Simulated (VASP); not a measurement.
# CuGe2 (I4_1/amd) in VASP: single point with PBE

Aim: the single point of CuGe2 with PBE.

Everything below comes from runs of VASP 6.6.1. Logs are shortened: lines on timing, memory, paths and dates and some standing lists are left out, and cuts for length are marked.

## 1. The cell of the first run

Symmetry: I4_1/amd, No. 141, tetragonal system. Conventional cell: a = 3.830 Å, b = 3.830 Å, c = 13.317 Å, α = 90.00°, β = 90.00°, γ = 90.00°. Cu (site symmetry -4m2) has 12 Ge at 2.93 Å and 8 Cu at 3.83 to 3.84 Å within 3.9 Å. Ge (site symmetry 2mm) has 3 Ge at 2.21 to 2.22 Å within 2.9 Å.

## 2. Single point, PBE

The input, INCAR:

```
SYSTEM = CuGe2
PREC = Accurate
ENCUT = 520
EDIFF = 1E-7
ISMEAR = 0
SIGMA = 0.1
LREAL = .False.
LASPH = .True.
NELM = 100
ALGO = Normal
ISIF = 2
LWAVE = .False.
LCHARG = .False.
GGA = PE
NBANDS = 48
```

The input, KPOINTS:

```
regular mesh
0
Gamma
  6 6 6
  0 0 0
```

The input, POSCAR:

```
CuGe2
1.0
   -1.9150718255      1.9150718255      6.6586573944
    1.9150718255     -1.9150718255      6.6586573944
    1.9150718255      1.9150718255     -6.6586573944
Cu Ge
2 4
Direct
    0.0000000000      0.0000000000      0.0000000000
    0.7500000000      0.2500000000      0.5000000000
    0.4165000000      0.4165000000      0.0000000000
    0.1665000000      0.6665000000      0.5000000000
    0.3335000000      0.8335000000      0.5000000000
    0.5835000000      0.5835000000      0.0000000000
```

Potentials or basis: VASP PAW PBE potentials, release 64 (Cu, Ge_d).

Launch:

```
cat potpaw_PBE.64/Cu/POTCAR potpaw_PBE.64/Ge_d/POTCAR > POTCAR
mpirun -np 1 vasp_std > vasp.out
```

OUTCAR:

```text
SYSTEM = CuGe2
   PREC = Accurate
   ENCUT = 520
   EDIFF = 1E-7
   ISMEAR = 0
   LREAL = .False.
   LASPH = .True.
   NELM = 100
   ISIF = 2
   GGA = PE

 ion  position               nearest neighbor table
   1  0.000  0.000  0.000-
   2  0.750  0.250  0.500-
   3  0.416  0.416  0.000-   5 2.21   5 2.21   6 2.22
   4  0.166  0.666  0.500-   6 2.21   6 2.21   5 2.22
   5  0.334  0.834  0.500-   3 2.21   3 2.21   4 2.22
   6  0.584  0.584  0.000-   4 2.21   4 2.21   3 2.22

  LATTYP: Found a body centered tetragonal cell.
 ALAT       =     3.8301436510
 C/A-ratio  =     3.4769752788

  Lattice vectors:

 A1 = (  -1.9150718255,   1.9150718255,   6.6586573944)
 A2 = (   1.9150718255,  -1.9150718255,   6.6586573944)
 A3 = (   1.9150718255,   1.9150718255,  -6.6586573944)

Analysis of symmetry for initial positions (statically):
=====================================================================
 Subroutine PRICEL returns:
 Original cell was already a primitive cell.

 Routine SETGRP: Setting up the symmetry group for a
 body centered tetragonal supercell.

 Subroutine GETGRP returns: Found 16 space group operations
 (whereof  8 operations were pure point group operations)
 out of a pool of 16 trial point group operations.

The static configuration has the point symmetry D_2d.
 The point group associated with its full space group is D_4h.

Analysis of symmetry for dynamics (positions and initial velocities):
=====================================================================
 Subroutine PRICEL returns:
 Original cell was already a primitive cell.

 Routine SETGRP: Setting up the symmetry group for a
 body centered tetragonal supercell.

 Subroutine GETGRP returns: Found 16 space group operations
 (whereof  8 operations were pure point group operations)
 out of a pool of 16 trial point group operations.

The dynamic configuration has the point symmetry D_2d.
 The point group associated with its full space group is D_4h.

 Subroutine INISYM returns: Found 16 space group operations
 (whereof  8 operations are pure point group operations),
 and found     1 'primitive' translations

----------------------------------------------------------------------------------------

                                     Primitive cell

  volume of cell :      97.6825

  direct lattice vectors                    reciprocal lattice vectors
    -1.915071826  1.915071826  6.658657394     0.000000000  0.261086813  0.075090213
     1.915071826 -1.915071826  6.658657394     0.261086813  0.000000000  0.075090213
     1.915071826  1.915071826 -6.658657394     0.261086813  0.261086813  0.000000000

  length of vectors
     7.188373842  7.188373842  7.188373842     0.271670506  0.271670506  0.369232512

  position of ions in fractional coordinates (direct lattice)
     0.000000000  0.000000000  0.000000000
     0.750000000  0.250000000  0.500000000
     0.416500000  0.416500000  0.000000000
     0.166500000  0.666500000  0.500000000
     0.333500000  0.833500000  0.500000000
     0.583500000  0.583500000  0.000000000

  ion indices of the primitive-cell ions
   primitive index   ion index
                 1           1
                 2           2
                 3           3
                 4           4
                 5           5
                 6           6

----------------------------------------------------------------------------------------

 KPOINTS: regular mesh

Automatic generation of k-mesh.
 Grid dimensions read from file:
 generate k-points for:    6    6    6

 Generating k-lattice:

  Cartesian coordinates                     Fractional coordinates (reciprocal lattice)
     0.000000000  0.043514469  0.012515035     0.166666667 -0.000000000  0.000000000
     0.043514469  0.000000000  0.012515035    -0.000000000  0.166666667  0.000000000
     0.043514469  0.043514469  0.000000000     0.000000000  0.000000000  0.166666667

  Length of vectors
     0.045278418  0.045278418  0.061538752

  Shift w.r.t. Gamma in fractional coordinates (k-lattice)
     0.000000000  0.000000000  0.000000000

 Subroutine IBZKPT returns following result:
 ===========================================

 Found     30 irreducible k-points:

 Following reciprocal coordinates:
            Coordinates               Weight
  0.000000  0.000000  0.000000      1.000000
  0.166667 -0.000000  0.000000      8.000000
  0.333333  0.000000  0.000000      8.000000
  0.500000  0.000000  0.000000      4.000000
  0.166667  0.166667  0.000000      8.000000
  0.333333  0.166667  0.000000     16.000000
[... 16 lines left out ...]
 -0.333333 -0.333333  0.166667      8.000000
 -0.166667 -0.333333  0.166667      8.000000
 [... further k-points ...]
   k-points           NKPTS =     30   k-points in BZ     NKDIM =     30   number of bands    NBANDS=     48
   number of dos      NEDOS =    301   number of ions     NIONS =      6
   total plane-waves  NPLWV = 157464
   dimension x,y,z NGX =    54 NGY =   54 NGZ =   54
   dimension x,y,z NGXF=   108 NGYF=  108 NGZF=  108
   ions per type =               2   4
   NGX,Y,Z   is equivalent  to a cutoff of  12.49, 12.49, 12.49 a.u.
   NGXF,Y,Z  is equivalent  to a cutoff of  24.98, 24.98, 24.98 a.u.
 SYSTEM =  CuGe2
   PREC   = accura    normal or accurate (medium, high low for compatibility)
   ISTART =      0    job   : 0-new  1-cont  2-samecut
   ICHARG =      2    charge: 1-file 2-atom 10-const
   ISPIN  =      1    spin polarized calculation?
   LNONCOLLINEAR =      F non collinear calculations
   LSORBIT =      F    spin-orbit coupling
   LASPH  =      T    aspherical Exc in radial PAW
   ENCUT  =  520.0 eV  38.22 Ry    6.18 a.u.  13.37 13.37 13.37*2*pi/ulx,y,z
   NELM   =    100;   NELMIN=  2; NELMDL= -5     # of ELM steps
   EDIFF  = 0.1E-06   stopping-criterion for ELM
   LREAL  =      F    real-space projection
   EDIFFG = 0.1E-05   stopping-criterion for IOM
   NSW    =      0    number of steps for IOM
   IBRION =     -1    ionic relax: 0-MD 1-quasi-New 2-CG
   NFREE  =      0    steps in history (QN), initial steepest desc. (CG)
   ISIF   =      2    stress and relaxation
   ISYM   =      2    0-nonsym 1-usesym 2-fastsym
   POTIM  = 0.5000    time-step for ionic-motion
   TEBEG  =    0.0;   TEEND  =   0.0 temperature during run
   PSTRESS=    0.0 pullay stress
   NELECT =      78.0000    total number of electrons
   NUPDOWN=      -1.0000    fix difference up-down
   EMIN   =  10.00;   EMAX   =-10.00  energy-range for DOS
   EFERMI =   0.00;   METHOD = LEGACY
   ISMEAR =     0;   SIGMA  =   0.10  broadening in eV -4-tet -1-fermi 0-gaus
   EFERMI_NEDOS =   21; number of points for ismear=-14 and -15
   IALGO  =     38    algorithm
   IMIX   =      4    mixing-type and parameters
     AMIX     =   0.40;   BMIX     =  1.00
     AMIX_MAG =   1.60;   BMIX_MAG =  1.00
  volume/ion in A,a.u.               =      16.28       109.87
  Fermi-wavevector in a.u.,A,eV,Ry     =   1.518801  2.870117 31.385312  2.306755
  Thomas-Fermi vector in A             =   2.627872
   LORBIT       =      0    0 simple, 1 ext, 2 COOP (PROOUT), +10 PAW based schemes
   GGA     = PE    functional components
   LHFCALC =     F    Hartree Fock is set to
   AEXX    =    0.0000 exact exchange contribution
   IVDW    =     0    specifies the selected vdW correction
   LEPSILON=     F    determine dielectric tensor
   LRPA    =     F    only Hartree local field effects (RPA)
 non-spin polarized calculation
 Gauss-broadening in eV      SIGMA  =   0.10
  energy-cutoff  :      520.00
  volume of cell :       97.68
 maximum number of plane-waves:      2641
 NGX is ok and might be reduce to    54
   NGX = 27   NGY = 27   NGZ = 27

 number of electron      78.0000026 magnetization

 Free energy of the ion-electron system (eV)
  ---------------------------------------------------
  ext. energy  EPLUGINS =         0.00000000
  ---------------------------------------------------
  free energy    TOTEN  =       -20.03534399 eV

  energy without entropy =      -20.02070712  energy(sigma->0) =      -20.02802555

 E-fermi :   7.3421     XC(G=0): -11.5413

 val. band max:        7.3046283413   @ k =   0.5000   0.5000   0.5000
 cond. band min:       7.3485151984   @ k =   0.5000   0.5000   0.3333
 fundamental gap:      0.0438868571
 Fermi energy:         7.3420576213

 k-point     1 :       0.0000    0.0000    0.0000
  band No.  band energies     occupation
      1     -18.2499      2.00000
      2     -18.1748      2.00000
      3     -18.1748      2.00000
      4     -18.1102      2.00000
      5     -18.1012      2.00000
      6     -18.0456      2.00000
[... 40 lines left out ...]
     47      12.8034      0.00000
     48      12.8034      0.00000

 k-point     2 :       0.1667   -0.0000    0.0000
  band No.  band energies     occupation
      1     -18.2685      2.00000
      2     -18.1760      2.00000
      3     -18.1671      2.00000
      4     -18.1284      2.00000
      5     -18.1010      2.00000
      6     -18.0684      2.00000
[... 40 lines left out ...]
     47      13.1053      0.00000
     48      13.4801      0.00000

 k-point     3 :       0.3333    0.0000    0.0000
  band No.  band energies     occupation
      1     -18.2839      2.00000
      2     -18.1974      2.00000
      3     -18.1780      2.00000
      4     -18.1598      2.00000
      5     -18.0980      2.00000
      6     -18.0749      2.00000
[... 40 lines left out ...]
     47      13.3891      0.00000
     48      13.6950      0.00000

 k-point     4 :       0.5000    0.0000    0.0000
  band No.  band energies     occupation
      1     -18.2685      2.00000
      2     -18.2507      2.00000
      3     -18.1787      2.00000
      4     -18.1599      2.00000
      5     -18.0963      2.00000
      6     -18.0727      2.00000
[... 958 lines left out ...]
     47      12.7906      0.00000
     48      13.6330      0.00000

 k-point    23 :      -0.3333   -0.3333    0.1667
  band No.  band energies     occupation
      1     -18.2605      2.00000
      2     -18.2201      2.00000
      3     -18.1350      2.00000
      4     -18.1276      2.00000
      5     -18.1169      2.00000
      6     -18.1114      2.00000
[... 40 lines left out ...]
     47      12.6439      0.00000
     48      13.6286      0.00000

 k-point    24 :      -0.1667   -0.3333    0.1667
  band No.  band energies     occupation
      1     -18.2575      2.00000
      2     -18.1772      2.00000
      3     -18.1724      2.00000
      4     -18.1263      2.00000
      5     -18.1104      2.00000
      6     -18.0810      2.00000
[... 40 lines left out ...]
     47      13.3000      0.00000
     48      13.4126      0.00000

 [... further k-points ...]
[... 5 lines left out ...]
  --------------------------------------------------------------------------------------
  -------------------------------------------------------------------------------------
  Total        9.3616511      9.3616511     19.2742452      0.0000000      0.0000000      0.0000000
  in kB      153.5487341    153.5487341    316.1339719      0.0000000      0.0000000      0.0000000
  external PRESSURE =     207.7438134 kB  Pullay stress =       0.0000000 kB

 VOLUME and BASIS-vectors are now :
 -----------------------------------------------------------------------------
  energy-cutoff  :      520.00
  volume of cell :       97.68
      direct lattice vectors                 reciprocal lattice vectors
    -1.915071826  1.915071826  6.658657394     0.000000000  0.261086813  0.075090213
     1.915071826 -1.915071826  6.658657394     0.261086813  0.000000000  0.075090213
     1.915071826  1.915071826 -6.658657394     0.261086813  0.261086813  0.000000000

 POSITION                                       TOTAL-FORCE (eV/Angst)
 -----------------------------------------------------------------------------------
      0.00000      0.00000      0.00000        -0.000000     -0.000000      0.000000
      0.00000      1.91507      3.32933        -0.000000     -0.000000      0.000000
      0.00000      0.00000      5.54666        -0.000000      0.000000      0.271283
      1.91507      0.00000      2.21733         0.000000     -0.000000      0.271283
      1.91507      0.00000      4.44132         0.000000     -0.000000     -0.271283
      0.00000      0.00000      7.77065        -0.000000      0.000000     -0.271283
 -----------------------------------------------------------------------------------
    total drift:                               -0.000000     -0.000000      0.000000

  FREE ENERGIE OF THE ION-ELECTRON SYSTEM (eV)
  ---------------------------------------------------
  free  energy   TOTEN  =       -20.0353439862 eV

  energy  without entropy=      -20.0207071157  energy(sigma->0) =      -20.02802555
```

Wall time 11 min (1 thread of Intel Xeon Platinum 8488C (Sapphire Rapids), shared host); peak memory 0.44 GiB.

What came out:

```yaml
Free_energy: -20.0353 eV
Pressure: 20.8 GPa
Largest_force: 0.271 eV/Å
Band_gap_on_the_k_mesh: zero (band 39 reaches 8.50 eV, above the bottom of band 40 at 5.61 eV)
```

Forces on the atoms (eV/Å):
```
Cu   0.000  0.000  0.000
Cu   0.000  0.000  0.000
Ge   0.000  0.000  0.271
Ge   0.000  0.000  0.271
Ge   0.000  0.000 -0.271
Ge   0.000  0.000 -0.271
```

Stress tensor (GPa, compression positive):
```
15.35  0.00  0.00
 0.00 15.35  0.00
 0.00  0.00 31.61
```

Caveat: the k points lie up to 0.39 Å⁻¹ apart.
